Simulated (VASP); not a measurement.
VASP runs on CaCd₃O₄ (space group Cmmm) share one base input (LDA (Ceperley-Alder, Perdew-Zunger), plane waves, VASP's LDA PAW potentials (set 64)) and change the settings named in each case.

POSCAR:
```
CaCd3O4
1
    3.3336500000    -4.7338900000     0.0000000000
    3.3336500000     4.7338900000     0.0000000000
    0.0000000000     0.0000000000     3.3704800000
Ca Cd O
1 3 4
Direct
  0.5000000000   0.5000000000   0.0000000000
  0.0000000000   0.5000000000   0.5000000000
  0.5000000000   0.0000000000   0.5000000000
  0.0000000000   0.0000000000   0.0000000000
  0.2494400000   0.7505600000   0.0000000000
  0.7505600000   0.2494400000   0.0000000000
  0.7485300000   0.7485300000   0.5000000000
  0.2514700000   0.2514700000   0.5000000000
```

INCAR:
```
# general
SYSTEM  = CaCd3O4
PREC    = Accurate
ENCUT   = 400
LREAL   = .FALSE.
LASPH   = .TRUE.

# electronic loop
EDIFF   = 1E-6
NELM    = 100
ALGO    = Normal
LMAXMIX = 4

# smearing
ISMEAR  = 0
SIGMA   = 0.136

# ions
ISIF    = 2

# output
LWAVE   = .FALSE.
LCHARG  = .FALSE.
```

KPOINTS:
```
Automatic mesh
0
Gamma
4 4 7
0 0 0
```

POTCAR, in this order: Ca_sv Cd O (LDA.64 set). Program: vasp_std.

```tsv
change	E(σ→0) (eV/atom)	pressure (GPa)	−TS (eV)
base run	-5.2907	-10.60	-0.0019
GGA = PS, POTCAR Ca_sv Cd O (PBE.64 set)	[?]	[?]	[?]
GGA_COMPAT = .FALSE., LNONCOLLINEAR = .TRUE., LSORBIT = .TRUE., MAGMOM = 0.0 0.0 0.0 0.0 0.0 0.0 0.0 0.0 0.0 0.0 0.0 0.0 0.0 0.0 0.0 0.0 0.0 0.0 0.0 0.0 0.0 0.0 0.0 0.0, program vasp_ncl	-5.3011	-10.62	-0.0019
KPOINTS 3×3×4 Γ-centred mesh	-5.2883	-10.55	-0.0054
```

Question: Fill in the missing entries.

Answer: 
- GGA = PS, POTCAR Ca_sv Cd O (PBE.64 set), E(σ→0) (eV/atom): -4.8841
- GGA = PS, POTCAR Ca_sv Cd O (PBE.64 set), pressure (GPa): -5.96
- GGA = PS, POTCAR Ca_sv Cd O (PBE.64 set), −TS (eV): -0.0020

Energies of different potentials or functionals have different zeros. At this cut-off the stress carries a Pulay error, which pulls relaxed volumes low.

The structure comes from a computed database's CaCd3O4 entry (Cmmm); how it stands against other phases isn't given here. The cell was not relaxed at this level, and it may have been scaled.
